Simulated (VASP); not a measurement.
# Na3SBr (Pm-3m) in VASP: notebook

The runs below take Na3SBr through single point, relaxation of cell and atoms, with LDA.

All numbers are computed with VASP 6.6.1; they aren't measurements. Logs are shortened: lines on timing, memory, paths and dates and some standing lists are left out, and cuts for length are marked.

### 1 The structure

The structure is cubic, space group Pm-3m (No. 221). Conventional cell: a = 5.720 Å, b = 5.720 Å, c = 5.720 Å, α = 90.00°, β = 90.00°, γ = 90.00°. Br (site symmetry m-3m) is surrounded by 12 Na at 4.04 Å. S (site symmetry m-3m) is surrounded by 6 Na at 2.86 Å. Na (site symmetry 4/mmm) has 2 S at 2.86 Å as nearest neighbours.

The cell was built by a generator and needn't be a form met in nature.

### 2 Single point, LDA

Contents of INCAR:

```
SYSTEM = Na3SBr
PREC = Accurate
ENCUT = 520
EDIFF = 1E-6
ISMEAR = 0
SIGMA = 0.1
LREAL = .FALSE.
LASPH = .TRUE.
NELM = 100
ALGO = Normal
ISIF = 2
LWAVE = .FALSE.
LCHARG = .FALSE.
NBANDS = 25
```

Contents of KPOINTS:

```
Automatic mesh
0
G
  4 4 4
  0 0 0
```

Contents of POSCAR:

```
Na3SBr
1.0
    5.7200000000      0.0000000000      0.0000000000
    0.0000000000      5.7200000000      0.0000000000
    0.0000000000      0.0000000000      5.7200000000
Br S Na
1 1 3
Direct
    0.0000000000      0.0000000000      0.0000000000
    0.5000000000      0.5000000000      0.5000000000
    0.5000000000      0.5000000000      0.0000000000
    0.5000000000      0.0000000000      0.5000000000
    0.0000000000      0.5000000000      0.5000000000
```

Potentials or basis: VASP PAW LDA potentials, release 64 (Br, S, Na_pv).

Launch:

```sh
> cat potpaw_LDA.64/Br/POTCAR potpaw_LDA.64/S/POTCAR potpaw_LDA.64/Na_pv/POTCAR > POTCAR
> mpirun -np 1 vasp_std > vasp.out
```

OUTCAR:

```text
SYSTEM = Na3SBr
   PREC = Accurate
   ENCUT = 520
   EDIFF = 1E-6
   ISMEAR = 0
   LREAL = .FALSE.
   LASPH = .TRUE.
   NELM = 100
   ISIF = 2

 ion  position               nearest neighbor table
   1  0.000  0.000  0.000-
   2  0.500  0.500  0.500-
   3  0.500  0.500  0.000-
   4  0.500  0.000  0.500-
   5  0.000  0.500  0.500-

  LATTYP: Found a simple cubic cell.
 ALAT       =     5.7200000000

  Lattice vectors:

 A1 = (   5.7200000000,   0.0000000000,   0.0000000000)
 A2 = (   0.0000000000,   5.7200000000,   0.0000000000)
 A3 = (   0.0000000000,   0.0000000000,   5.7200000000)

Analysis of symmetry for initial positions (statically):
=====================================================================
 Subroutine PRICEL returns:
 Original cell was already a primitive cell.

 Routine SETGRP: Setting up the symmetry group for a
 simple cubic supercell.

 Subroutine GETGRP returns: Found 48 space group operations
 (whereof 48 operations were pure point group operations)
 out of a pool of 48 trial point group operations.

The static configuration has the point symmetry O_h .

Analysis of symmetry for dynamics (positions and initial velocities):
=====================================================================
 Subroutine PRICEL returns:
 Original cell was already a primitive cell.

 Routine SETGRP: Setting up the symmetry group for a
 simple cubic supercell.

 Subroutine GETGRP returns: Found 48 space group operations
 (whereof 48 operations were pure point group operations)
 out of a pool of 48 trial point group operations.

The dynamic configuration has the point symmetry O_h .

 Subroutine INISYM returns: Found 48 space group operations
 (whereof 48 operations are pure point group operations),
 and found     1 'primitive' translations

----------------------------------------------------------------------------------------

                                     Primitive cell

  volume of cell :     187.1492

  direct lattice vectors                    reciprocal lattice vectors
     5.720000000  0.000000000  0.000000000     0.174825175  0.000000000  0.000000000
     0.000000000  5.720000000  0.000000000     0.000000000  0.174825175  0.000000000
     0.000000000  0.000000000  5.720000000     0.000000000  0.000000000  0.174825175

  length of vectors
     5.720000000  5.720000000  5.720000000     0.174825175  0.174825175  0.174825175

  position of ions in fractional coordinates (direct lattice)
     0.000000000  0.000000000  0.000000000
     0.500000000  0.500000000  0.500000000
     0.500000000  0.500000000  0.000000000
     0.500000000  0.000000000  0.500000000
     0.000000000  0.500000000  0.500000000

  ion indices of the primitive-cell ions
   primitive index   ion index
                 1           1
                 2           2
                 3           3
                 4           4
                 5           5

----------------------------------------------------------------------------------------

 KPOINTS: Automatic mesh

Automatic generation of k-mesh.
 Grid dimensions read from file:
 generate k-points for:    4    4    4

 Generating k-lattice:

  Cartesian coordinates                     Fractional coordinates (reciprocal lattice)
     0.043706294  0.000000000  0.000000000     0.250000000  0.000000000  0.000000000
     0.000000000  0.043706294  0.000000000     0.000000000  0.250000000  0.000000000
     0.000000000  0.000000000  0.043706294     0.000000000  0.000000000  0.250000000

  Length of vectors
     0.043706294  0.043706294  0.043706294

  Shift w.r.t. Gamma in fractional coordinates (k-lattice)
     0.000000000  0.000000000  0.000000000

 Subroutine IBZKPT returns following result:
 ===========================================

 Found     10 irreducible k-points:

 Following reciprocal coordinates:
            Coordinates               Weight
  0.000000  0.000000  0.000000      1.000000
  0.250000  0.000000  0.000000      6.000000
  0.500000  0.000000  0.000000      3.000000
  0.250000  0.250000  0.000000     12.000000
  0.500000  0.250000  0.000000     12.000000
  0.500000  0.500000  0.000000      3.000000
  0.250000  0.250000  0.250000      8.000000
  0.500000  0.250000  0.250000     12.000000
  0.500000  0.500000  0.250000      6.000000
  0.500000  0.500000  0.500000      1.000000
   k-points           NKPTS =     10   k-points in BZ     NKDIM =     10   number of bands    NBANDS=     25
   number of dos      NEDOS =    301   number of ions     NIONS =      5
   total plane-waves  NPLWV = 110592
   dimension x,y,z NGX =    48 NGY =   48 NGZ =   48
   dimension x,y,z NGXF=    96 NGYF=   96 NGZF=   96
   ions per type =               1   1   3
   NGX,Y,Z   is equivalent  to a cutoff of  13.95, 13.95, 13.95 a.u.
   NGXF,Y,Z  is equivalent  to a cutoff of  27.90, 27.90, 27.90 a.u.
 SYSTEM =  Na3SBr
   PREC   = accura    normal or accurate (medium, high low for compatibility)
   ISTART =      0    job   : 0-new  1-cont  2-samecut
   ICHARG =      2    charge: 1-file 2-atom 10-const
   ISPIN  =      1    spin polarized calculation?
   LNONCOLLINEAR =      F non collinear calculations
   LSORBIT =      F    spin-orbit coupling
   LASPH  =      T    aspherical Exc in radial PAW
   ENCUT  =  520.0 eV  38.22 Ry    6.18 a.u.  10.64 10.64 10.64*2*pi/ulx,y,z
   NELM   =    100;   NELMIN=  2; NELMDL= -5     # of ELM steps
   EDIFF  = 0.1E-05   stopping-criterion for ELM
   LREAL  =      F    real-space projection
   EDIFFG = 0.1E-04   stopping-criterion for IOM
   NSW    =      0    number of steps for IOM
   IBRION =     -1    ionic relax: 0-MD 1-quasi-New 2-CG
   NFREE  =      0    steps in history (QN), initial steepest desc. (CG)
   ISIF   =      2    stress and relaxation
   ISYM   =      2    0-nonsym 1-usesym 2-fastsym
   POTIM  = 0.5000    time-step for ionic-motion
   TEBEG  =    0.0;   TEEND  =   0.0 temperature during run
   PSTRESS=    0.0 pullay stress
   NELECT =      34.0000    total number of electrons
   NUPDOWN=      -1.0000    fix difference up-down
   EMIN   =  10.00;   EMAX   =-10.00  energy-range for DOS
   EFERMI =   0.00;   METHOD = LEGACY
   ISMEAR =     0;   SIGMA  =   0.10  broadening in eV -4-tet -1-fermi 0-gaus
   EFERMI_NEDOS =   21; number of points for ismear=-14 and -15
   IALGO  =     38    algorithm
   IMIX   =      4    mixing-type and parameters
     AMIX     =   0.40;   BMIX     =  1.00
     AMIX_MAG =   1.60;   BMIX_MAG =  1.00
  volume/ion in A,a.u.               =      37.43       252.59
  Fermi-wavevector in a.u.,A,eV,Ry     =   0.927196  1.752147 11.696838  0.859693
  Thomas-Fermi vector in A             =   2.053240
   LORBIT       =      0    0 simple, 1 ext, 2 COOP (PROOUT), +10 PAW based schemes
   GGA     = CA    functional components
   LHFCALC =     F    Hartree Fock is set to
   AEXX    =    0.0000 exact exchange contribution
   IVDW    =     0    specifies the selected vdW correction
   LEPSILON=     F    determine dielectric tensor
   LRPA    =     F    only Hartree local field effects (RPA)
 non-spin polarized calculation
 Gauss-broadening in eV      SIGMA  =   0.10
  energy-cutoff  :      520.00
  volume of cell :      187.15
 maximum number of plane-waves:      5069
 NGX is ok and might be reduce to    48
   NGX = 21   NGY = 21   NGZ = 21

 number of electron      33.9999990 magnetization

 Free energy of the ion-electron system (eV)
  ---------------------------------------------------
  ext. energy  EPLUGINS =         0.00000000
  ---------------------------------------------------
  free energy    TOTEN  =       -16.06447990 eV

  energy without entropy =      -16.06447990  energy(sigma->0) =      -16.06447990

 E-fermi :  -1.3680     XC(G=0):  -6.7344

 val. band max:       -1.8349097367   @ k =   0.0000   0.0000   0.0000
 cond. band min:       0.1061818206   @ k =   0.0000   0.0000   0.0000
 fundamental gap:      1.9410915573
 Fermi energy:        -1.3680192211

 k-point     1 :       0.0000    0.0000    0.0000
  band No.  band energies     occupation
      1     -24.6454      2.00000
      2     -24.6454      2.00000
      3     -24.6454      2.00000
      4     -24.6438      2.00000
      5     -24.6438      2.00000
      6     -24.6438      2.00000
[... 17 lines left out ...]
     24       5.7888      0.00000
     25       5.7888      0.00000

 k-point     2 :       0.2500    0.0000    0.0000
  band No.  band energies     occupation
      1     -24.6454      2.00000
      2     -24.6452      2.00000
      3     -24.6452      2.00000
      4     -24.6440      2.00000
      5     -24.6440      2.00000
      6     -24.6438      2.00000
[... 17 lines left out ...]
     24       5.3930      0.00000
     25       5.5097      0.00000

 k-point     3 :       0.5000    0.0000    0.0000
  band No.  band energies     occupation
      1     -24.6453      2.00000
      2     -24.6446      2.00000
      3     -24.6446      2.00000
      4     -24.6444      2.00000
      5     -24.6444      2.00000
      6     -24.6438      2.00000
[... 17 lines left out ...]
     24       5.2564      0.00000
     25       5.2564      0.00000

 k-point     4 :       0.2500    0.2500    0.0000
  band No.  band energies     occupation
      1     -24.6467      2.00000
      2     -24.6449      2.00000
      3     -24.6447      2.00000
      4     -24.6444      2.00000
      5     -24.6441      2.00000
      6     -24.6424      2.00000
[... 17 lines left out ...]
     24       4.9620      0.00000
     25       6.3950      0.00000
[... 85 lines left out ...]
 k-point     8 :       0.5000    0.2500    0.2500
  band No.  band energies     occupation
      1     -24.6475      2.00000
      2     -24.6472      2.00000
      3     -24.6465      2.00000
      4     -24.6425      2.00000
      5     -24.6418      2.00000
      6     -24.6415      2.00000
[... 17 lines left out ...]
     24       6.5296      0.00000
     25       6.6248      0.00000

 k-point     9 :       0.5000    0.5000    0.2500
  band No.  band energies     occupation
      1     -24.6485      2.00000
      2     -24.6473      2.00000
      3     -24.6473      2.00000
      4     -24.6416      2.00000
      5     -24.6416      2.00000
      6     -24.6405      2.00000
[... 17 lines left out ...]
     24       6.2943      0.00000
     25       6.4019      0.00000

 k-point    10 :       0.5000    0.5000    0.5000
  band No.  band energies     occupation
      1     -24.6485      2.00000
      2     -24.6485      2.00000
      3     -24.6485      2.00000
      4     -24.6405      2.00000
      5     -24.6405      2.00000
      6     -24.6405      2.00000
[... 17 lines left out ...]
     24       5.2591      0.00000
     25       5.3597      0.00000

------------------------ aborting loop because EDIFF is reached ----------------------------------------

  FORCE on cell =-STRESS in cart. coord.  units (eV):
  Direction    XX          YY          ZZ          XY          YZ          ZX
  --------------------------------------------------------------------------------------
  -------------------------------------------------------------------------------------
  Total       -4.4980358     -4.4980358     -4.4980358     -0.0000000      0.0000000      0.0000000
  in kB      -38.5075067    -38.5075067    -38.5075067     -0.0000000      0.0000000      0.0000000
  external PRESSURE =     -38.5075067 kB  Pullay stress =       0.0000000 kB

 VOLUME and BASIS-vectors are now :
 -----------------------------------------------------------------------------
  energy-cutoff  :      520.00
  volume of cell :      187.15
      direct lattice vectors                 reciprocal lattice vectors
     5.720000000  0.000000000  0.000000000     0.174825175  0.000000000  0.000000000
     0.000000000  5.720000000  0.000000000     0.000000000  0.174825175  0.000000000
     0.000000000  0.000000000  5.720000000     0.000000000  0.000000000  0.174825175

 POSITION                                       TOTAL-FORCE (eV/Angst)
 -----------------------------------------------------------------------------------
      0.00000      0.00000      0.00000         0.000000      0.000000      0.000000
      2.86000      2.86000      2.86000         0.000000      0.000000      0.000000
      2.86000      2.86000      0.00000         0.000000      0.000000      0.000000
      2.86000      0.00000      2.86000         0.000000      0.000000      0.000000
      0.00000      2.86000      2.86000         0.000000      0.000000      0.000000
 -----------------------------------------------------------------------------------
    total drift:                                0.000000      0.000000     -0.000000

  FREE ENERGIE OF THE ION-ELECTRON SYSTEM (eV)
  ---------------------------------------------------
  free  energy   TOTEN  =       -16.0644798994 eV

  energy  without entropy=      -16.0644798994  energy(sigma->0) =      -16.06447990
```

It took 24 s on 1 thread of Intel Xeon 6975P-C (Granite Rapids), shared host; peak memory 0.26 GiB.

Results:

- Free energy: -16.0645 eV
- Pressure: -3.9 GPa
- Band gap on the k mesh: 1.94 eV, direct

Levels at points of the mesh, in eV from the valence-band top:
```
           k point  band 13  band 14  band 15  band 16  band 17  band 18  band 19  band 20  band 21  band 22
(0.00, 0.00, 0.00)    -0.86    -0.86     0.00     0.00     0.00     1.94     4.67     4.67     7.57     7.57
(0.50, 0.00, 0.00)    -0.75    -0.75    -0.60    -0.11    -0.11     3.82     3.98     5.79     5.86     6.70
(0.50, 0.50, 0.00)    -1.24    -0.72    -0.15    -0.15    -0.08     3.94     4.05     5.57     5.57     6.10
(0.50, 0.50, 0.50)    -0.95    -0.95    -0.48    -0.48    -0.48     5.28     5.28     5.28     5.66     5.66
```

### 3 Single point, LDA

This run uses another cell than the first one, of 26.51 Å³/atom, 0.708 times its volume.

Contents of INCAR:

```
  PREC = Accurate
  ENCUT = 520
  EDIFF = 1E-6
  ISMEAR = 0
  SIGMA = 0.02
  LREAL = False
  LASPH = True
  NELM = 100
  ALGO = Normal
  ISIF = 2
  LWAVE = False
  LCHARG = False
  NBANDS = 25
```

Contents of KPOINTS:

```
regular mesh
0
Gamma
  6 6 6
```

POSCAR, as its differences from that of step 2:

```diff
@@ -2,5 +2,5 @@
 1.0
-    5.7200000000      0.0000000000      0.0000000000
-    0.0000000000      5.7200000000      0.0000000000
-    0.0000000000      0.0000000000      5.7200000000
+    5.0988497261      0.0000000000      0.0000000000
+    0.0000000000      5.0988497261      0.0000000000
+    0.0000000000      0.0000000000      5.0988497261
 Br S Na
```

Potentials or basis: VASP PAW LDA potentials, release 64 (Br, S, Na_pv).

Launch:

```sh
> cat potpaw_LDA.64/Br/POTCAR potpaw_LDA.64/S/POTCAR potpaw_LDA.64/Na_pv/POTCAR > POTCAR
> mpirun -np 1 vasp_std > vasp.out
```

It took 30 s on 1 thread of Intel Xeon 6975P-C (Granite Rapids), shared host; peak memory 0.22 GiB.

The run converged. Its results:

```
Free energy            : -16.9481 eV
Pressure               : 0.0 GPa
Band gap on the k mesh : 2.41 eV, direct
```

Levels at points of the mesh, in eV from the valence-band top:
| k point | band 13 | band 14 | band 15 | band 16 | band 17 | band 18 | band 19 | band 20 | band 21 | band 22 |
| --- | --- | --- | --- | --- | --- | --- | --- | --- | --- | --- |
| (0.00, 0.00, 0.00) | -1.37 | -1.37 | 0.00 | 0.00 | 0.00 | 2.41 | 5.04 | 5.04 | 8.01 | 8.01 |
| (0.50, 0.00, 0.00) | -1.17 | -1.17 | -0.98 | -0.24 | -0.24 | 4.74 | 5.19 | 6.01 | 7.18 | 7.56 |
| (0.50, 0.50, 0.00) | -2.01 | -1.12 | -0.24 | -0.24 | -0.19 | 4.19 | 4.90 | 6.48 | 6.48 | 7.07 |
| (0.50, 0.50, 0.50) | -1.56 | -1.56 | -0.83 | -0.83 | -0.83 | 6.20 | 6.20 | 6.20 | 6.74 | 6.74 |

### 4 Relaxation of cell and atoms, LDA

This run uses another cell than the first one, of 26.51 Å³/atom, 0.708 times its volume.

Contents of INCAR:

```
SYSTEM = Na3SBr
PREC = Accurate ; ENCUT = 600
EDIFF = 1E-7 ; ISMEAR = 0
SIGMA = 0.02 ; LREAL = .False.
LASPH = .True. ; NELM = 60
ALGO = Normal ; ISIF = 3
LWAVE = .False. ; LCHARG = .False.
IBRION = 2 ; NSW = 100
EDIFFG = -0.005
```

Contents of KPOINTS:

```
Automatic mesh
0
Gamma
  6 6 6
  0 0 0
```

POSCAR is that of step 3.

Launch:

```sh
> cat potpaw_LDA.64/Br/POTCAR potpaw_LDA.64/S/POTCAR potpaw_LDA.64/Na_pv/POTCAR > POTCAR
> mpirun -np 1 vasp_std > vasp.out
```

It took 33 s on 1 thread of Intel Xeon 6975P-C (Granite Rapids), shared host; peak memory 0.24 GiB.

Results (log left out):

| Quantity | Value |
| --- | --- |
| Free energy | -16.9484 eV |
| Pressure after relaxing | 0.0 GPa |
| Band gap on the k mesh | 2.41 eV, direct |

Final structure:
```xyz
5
Lattice="5.0988 0.0000 0.0000 0.0000 5.0988 0.0000 0.0000 0.0000 5.0988" Properties=species:S:1:pos:R:3 pbc="T T T"
Br    0.0000    0.0000    0.0000
S     2.5494    2.5494    2.5494
Na    2.5494    2.5494    0.0000
Na    2.5494    0.0000    2.5494
Na    0.0000    2.5494    2.5494
```

Levels at points of the mesh, in eV from the valence-band top:
```tsv
k point	band 14	band 15	band 16	band 17	band 18	band 19	band 20	band 21
(0.00, 0.00, 0.00)	-1.37	0.00	0.00	0.00	2.41	5.04	5.04	8.01
(0.50, 0.00, 0.00)	-1.17	-0.98	-0.24	-0.24	4.74	5.19	6.01	7.18
(0.50, 0.50, 0.00)	-1.12	-0.24	-0.24	-0.19	4.19	4.90	6.48	6.48
(0.50, 0.50, 0.50)	-1.56	-0.83	-0.83	-0.83	6.20	6.20	6.20	6.74
```

Caveat: the relaxation stopped at its first step, so nothing moved. A k mesh can miss the band edges.

### 5 Overview

```csv
task,cell,k mesh,cutoff (eV),smearing,gap on the mesh (eV),pressure (GPa)
single point,"Pm-3m, 37.43 Å³/atom",4 × 4 × 4,520,gaussian 0.1 eV,1.94,-3.9
single point,"Pm-3m, 26.51 Å³/atom",6 × 6 × 6,520,gaussian 0.02 eV,2.41,0.0
relaxation of cell and atoms,relaxed,6 × 6 × 6,600,gaussian 0.02 eV,2.41,0.0
```

Alike in all rows: level LDA; potentials or basis VASP PAW LDA potentials, release 64 (Br, S, Na_pv); no spin polarisation.

Caveats: the relaxation stopped at its first step, so nothing moved (some runs).

Total energies depend on the potentials used, so only differences within one code and one set of settings carry meaning.
